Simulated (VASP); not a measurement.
# KMgBr3 (Pm-3m) in VASP: a series of runs, part 2 of 2

VASP 6.6.1. Earlier steps stand in the parts before.

## (3) Single point, PBE

File INCAR:

```
SYSTEM = KMgBr3
ALGO = Normal
EDIFF = 1E-6
ENCUT = 520
GGA = PE
ISIF = 2
ISMEAR = 0
LASPH = .TRUE.
LCHARG = .FALSE.
LREAL = .FALSE.
LWAVE = .FALSE.
NBANDS = 24
NELM = 100
PREC = Accurate
SIGMA = 0.01
```

File KPOINTS:

```
k-points
0
G
  4 4 4
  0 0 0
```

File POSCAR:

```
KMgBr3
1.0
    5.3605768829      0.0000000000      0.0000000000
    0.0000000000      5.3605768829      0.0000000000
    0.0000000000      0.0000000000      5.3605768829
K Mg Br
1 1 3
Direct
    0.0000000000      0.0000000000      0.0000000000
    0.5000000000      0.5000000000      0.5000000000
    0.5000000000      0.5000000000      0.0000000000
    0.5000000000      0.0000000000      0.5000000000
    0.0000000000      0.5000000000      0.5000000000
```

Potentials or basis: VASP PAW PBE potentials, release 64 (K_sv, Mg, Br).

The run is started by

```console
$ cat potpaw_PBE.64/K_sv/POTCAR potpaw_PBE.64/Mg/POTCAR potpaw_PBE.64/Br/POTCAR > POTCAR
$ mpirun -np 1 vasp_std > vasp.out
```

OUTCAR:

```text
SYSTEM = KMgBr3
   EDIFF = 1E-6
   ENCUT = 520
   GGA = PE
   ISIF = 2
   ISMEAR = 0
   LASPH = .TRUE.
   LREAL = .FALSE.
   NELM = 100
   PREC = Accurate

 ion  position               nearest neighbor table
   1  0.000  0.000  0.000-
   2  0.500  0.500  0.500-   3 2.68   4 2.68   5 2.68   3 2.68   4 2.68   5 2.68
   3  0.500  0.500  0.000-   2 2.68   2 2.68
   4  0.500  0.000  0.500-   2 2.68   2 2.68
   5  0.000  0.500  0.500-   2 2.68   2 2.68

  LATTYP: Found a simple cubic cell.
 ALAT       =     5.3605768829

  Lattice vectors:

 A1 = (   5.3605768829,   0.0000000000,   0.0000000000)
 A2 = (   0.0000000000,   5.3605768829,   0.0000000000)
 A3 = (   0.0000000000,   0.0000000000,   5.3605768829)

Analysis of symmetry for initial positions (statically):
=====================================================================
 Subroutine PRICEL returns:
 Original cell was already a primitive cell.

 Routine SETGRP: Setting up the symmetry group for a
 simple cubic supercell.

 Subroutine GETGRP returns: Found 48 space group operations
 (whereof 48 operations were pure point group operations)
 out of a pool of 48 trial point group operations.

The static configuration has the point symmetry O_h .

Analysis of symmetry for dynamics (positions and initial velocities):
=====================================================================
 Subroutine PRICEL returns:
 Original cell was already a primitive cell.

 Routine SETGRP: Setting up the symmetry group for a
 simple cubic supercell.

 Subroutine GETGRP returns: Found 48 space group operations
 (whereof 48 operations were pure point group operations)
 out of a pool of 48 trial point group operations.

The dynamic configuration has the point symmetry O_h .

 Subroutine INISYM returns: Found 48 space group operations
 (whereof 48 operations are pure point group operations),
 and found     1 'primitive' translations

----------------------------------------------------------------------------------------

                                     Primitive cell

  volume of cell :     154.0404

  direct lattice vectors                    reciprocal lattice vectors
     5.360576883  0.000000000  0.000000000     0.186547087  0.000000000  0.000000000
     0.000000000  5.360576883  0.000000000     0.000000000  0.186547087  0.000000000
     0.000000000  0.000000000  5.360576883     0.000000000  0.000000000  0.186547087

  length of vectors
     5.360576883  5.360576883  5.360576883     0.186547087  0.186547087  0.186547087

  position of ions in fractional coordinates (direct lattice)
     0.000000000  0.000000000  0.000000000
     0.500000000  0.500000000  0.500000000
     0.500000000  0.500000000  0.000000000
     0.500000000  0.000000000  0.500000000
     0.000000000  0.500000000  0.500000000

  ion indices of the primitive-cell ions
   primitive index   ion index
                 1           1
[... 24 lines left out ...]
     0.000000000  0.000000000  0.000000000

 Subroutine IBZKPT returns following result:
 ===========================================

 Found     10 irreducible k-points:

 Following reciprocal coordinates:
            Coordinates               Weight
  0.000000  0.000000  0.000000      1.000000
  0.250000  0.000000  0.000000      6.000000
  0.500000  0.000000  0.000000      3.000000
  0.250000  0.250000  0.000000     12.000000
  0.500000  0.250000  0.000000     12.000000
  0.500000  0.500000  0.000000      3.000000
  0.250000  0.250000  0.250000      8.000000
  0.500000  0.250000  0.250000     12.000000
  0.500000  0.500000  0.250000      6.000000
  0.500000  0.500000  0.500000      1.000000
   k-points           NKPTS =     10   k-points in BZ     NKDIM =     10   number of bands    NBANDS=     24
   number of dos      NEDOS =    301   number of ions     NIONS =      5
   total plane-waves  NPLWV =  64000
   dimension x,y,z NGX =    40 NGY =   40 NGZ =   40
   dimension x,y,z NGXF=    80 NGYF=   80 NGZF=   80
   ions per type =               1   1   3
   NGX,Y,Z   is equivalent  to a cutoff of  12.41, 12.41, 12.41 a.u.
   NGXF,Y,Z  is equivalent  to a cutoff of  24.81, 24.81, 24.81 a.u.
 SYSTEM =  KMgBr3
   PREC   = accura    normal or accurate (medium, high low for compatibility)
   ISTART =      0    job   : 0-new  1-cont  2-samecut
   ICHARG =      2    charge: 1-file 2-atom 10-const
   ISPIN  =      1    spin polarized calculation?
   LNONCOLLINEAR =      F non collinear calculations
   LSORBIT =      F    spin-orbit coupling
   LASPH  =      T    aspherical Exc in radial PAW
   ENCUT  =  520.0 eV  38.22 Ry    6.18 a.u.   9.97  9.97  9.97*2*pi/ulx,y,z
   NELM   =    100;   NELMIN=  2; NELMDL= -5     # of ELM steps
   EDIFF  = 0.1E-05   stopping-criterion for ELM
   LREAL  =      F    real-space projection
   EDIFFG = 0.1E-04   stopping-criterion for IOM
   NSW    =      0    number of steps for IOM
   IBRION =     -1    ionic relax: 0-MD 1-quasi-New 2-CG
   NFREE  =      0    steps in history (QN), initial steepest desc. (CG)
   ISIF   =      2    stress and relaxation
   ISYM   =      2    0-nonsym 1-usesym 2-fastsym
   POTIM  = 0.5000    time-step for ionic-motion
   TEBEG  =    0.0;   TEEND  =   0.0 temperature during run
   PSTRESS=    0.0 pullay stress
   NELECT =      32.0000    total number of electrons
   NUPDOWN=      -1.0000    fix difference up-down
   EMIN   =  10.00;   EMAX   =-10.00  energy-range for DOS
   EFERMI =   0.00;   METHOD = LEGACY
   ISMEAR =     0;   SIGMA  =   0.01  broadening in eV -4-tet -1-fermi 0-gaus
   EFERMI_NEDOS =   21; number of points for ismear=-14 and -15
   IALGO  =     38    algorithm
   IMIX   =      4    mixing-type and parameters
     AMIX     =   0.40;   BMIX     =  1.00
     AMIX_MAG =   1.60;   BMIX_MAG =  1.00
  volume/ion in A,a.u.               =      30.81       207.90
  Fermi-wavevector in a.u.,A,eV,Ry     =   0.969572  1.832225 12.790421  0.940069
  Thomas-Fermi vector in A             =   2.099635
   LORBIT       =      0    0 simple, 1 ext, 2 COOP (PROOUT), +10 PAW based schemes
   GGA     = PE    functional components
   LHFCALC =     F    Hartree Fock is set to
   AEXX    =    0.0000 exact exchange contribution
   IVDW    =     0    specifies the selected vdW correction
   LEPSILON=     F    determine dielectric tensor
   LRPA    =     F    only Hartree local field effects (RPA)
 non-spin polarized calculation
 Gauss-broadening in eV      SIGMA  =   0.01
  energy-cutoff  :      520.00
  volume of cell :      154.04
 maximum number of plane-waves:      4224
 NGX is ok and might be reduce to    40
   NGX = 19   NGY = 19   NGZ = 19

 number of electron      31.9999988 magnetization

 Free energy of the ion-electron system (eV)
  ---------------------------------------------------
  ext. energy  EPLUGINS =         0.00000000
  ---------------------------------------------------
  free energy    TOTEN  =       -15.26517928 eV

  energy without entropy =      -15.26517928  energy(sigma->0) =      -15.26517928

 E-fermi :  -0.1916     XC(G=0):  -7.8936

 val. band max:       -0.2390189799   @ k =   0.5000   0.5000   0.5000
 cond. band min:       2.4026602985   @ k =   0.0000   0.0000   0.0000
 fundamental gap:      2.6416792784
 Fermi energy:        -0.1916308979

 k-point     1 :       0.0000    0.0000    0.0000
  band No.  band energies     occupation
      1     -29.0696      2.00000
      2     -13.9282      2.00000
      3     -13.2276      2.00000
      4     -13.2276      2.00000
      5     -12.5348      2.00000
      6     -12.5348      2.00000
[... 259 lines left out ...]
     23       7.9667      0.00000
     24       8.6619      0.00000

------------------------ aborting loop because EDIFF is reached ----------------------------------------

  FORCE on cell =-STRESS in cart. coord.  units (eV):
  Direction    XX          YY          ZZ          XY          YZ          ZX
  --------------------------------------------------------------------------------------
  -------------------------------------------------------------------------------------
  Total       -0.0487238     -0.0487238     -0.0487238      0.0000000     -0.0000000      0.0000000
  in kB       -0.5067771     -0.5067771     -0.5067771      0.0000000     -0.0000000      0.0000000
  external PRESSURE =      -0.5067771 kB  Pullay stress =       0.0000000 kB

 VOLUME and BASIS-vectors are now :
 -----------------------------------------------------------------------------
  energy-cutoff  :      520.00
  volume of cell :      154.04
      direct lattice vectors                 reciprocal lattice vectors
     5.360576883  0.000000000  0.000000000     0.186547087  0.000000000  0.000000000
     0.000000000  5.360576883  0.000000000     0.000000000  0.186547087  0.000000000
     0.000000000  0.000000000  5.360576883     0.000000000  0.000000000  0.186547087

 POSITION                                       TOTAL-FORCE (eV/Angst)
 -----------------------------------------------------------------------------------
      0.00000      0.00000      0.00000         0.000000      0.000000      0.000000
      2.68029      2.68029      2.68029         0.000000      0.000000      0.000000
      2.68029      2.68029      0.00000         0.000000      0.000000      0.000000
      2.68029      0.00000      2.68029         0.000000      0.000000      0.000000
      0.00000      2.68029      2.68029         0.000000      0.000000      0.000000
 -----------------------------------------------------------------------------------
    total drift:                                0.000000     -0.000000     -0.000000

  FREE ENERGIE OF THE ION-ELECTRON SYSTEM (eV)
  ---------------------------------------------------
  free  energy   TOTEN  =       -15.2651792783 eV

  energy  without entropy=      -15.2651792783  energy(sigma->0) =      -15.26517928
```

Wall time 28 s (1 thread of AMD EPYC 7R13 (Zen 3), shared host); peak memory 0.22 GiB.

What came out:

* Free energy: -15.2652 eV
* Pressure: -0.1 GPa
* Band gap on the k mesh: 2.64 eV, indirect (least direct gap 3.11 eV)
